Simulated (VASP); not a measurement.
VASP input:

File KPOINTS:
```
Automatic mesh
0
Gamma
9 9 5
0 0 0
```

**POSCAR**
```
Lu
1
    1.7850000000    -3.0917110000     0.0000000000
    1.7850000000     3.0917110000     0.0000000000
    0.0000000000     0.0000000000     5.6610000000
Lu
2
Direct
  0.3333330000   0.6666670000   0.2500000000
  0.6666670000   0.3333330000   0.7500000000
```

### INCAR
```
SYSTEM = Lu
PREC = Accurate
ENCUT = 400
EDIFF = 1E-6
NELM = 100
ALGO = Normal
LREAL = .FALSE.
LASPH = .TRUE.
ISMEAR = 1
SIGMA = 0.1
GGA = PE
LMAXMIX = 6
LWAVE = .FALSE.
LCHARG = .FALSE.
ISIF = 2
IBRION = 0
NSW = 3
TEBEG = 300
```

POTCAR, in this order: Lu_3 (PBE.64 set). Program: vasp_std.

What VASP printed:

### standard output
```
 POSCAR found type information on POSCAR Lu
 POSCAR found :  1 types and       2 ions
 Reading from existing POTCAR

 -----------------------------------------------------------------------------
|                                                                             |
|     EEEEEEE  RRRRRR   RRRRRR   OOOOOOO  RRRRRR      ###     ###     ###     |
|     E        R     R  R     R  O     O  R     R     ###     ###     ###     |
|     E        R     R  R     R  O     O  R     R     ###     ###     ###     |
|     EEEEE    RRRRRR   RRRRRR   O     O  RRRRRR       #       #       #      |
|     E        R   R    R   R    O     O  R   R                               |
|     E        R    R   R    R   O     O  R    R      ###     ###     ###     |
|     EEEEEEE  R     R  R     R  OOOOOOO  R     R     ###     ###     ###     |
|                                                                             |
|     Fatal error! IBRION=0, but no entry for POTIM on file INCAR. MUST       |
|     be specified!                                                           |
|                                                                             |
|       ---->  I REFUSE TO CONTINUE WITH THIS SICK JOB ... BYE!!! <----       |
|                                                                             |
 -----------------------------------------------------------------------------
```

Question: From input and log, find the fault in this run and mend it.

Answer: The cause: molecular dynamics (IBRION = 0) was asked for without POTIM. VASP stops with an error: Fatal error! IBRION=0, but no entry for POTIM on file INCAR. MUST be specified! ----> I REFUSE TO CONTINUE WITH THIS SICK JOB ... BYE!!! <---- To mend it, set POTIM to the time step in fs (1 to 2 fs suits most solids). The plain static run on this cell (PBE GGA, plane waves, VASP's PBE PAW potentials (set 64)) converges, and its OSZICAR ends with
```
   1 F= -.88748515E+01 E0= -.88743098E+01  d E =-.162520E-02
```

The compound is Lu in the hcp structure. The cell was not relaxed at this level.
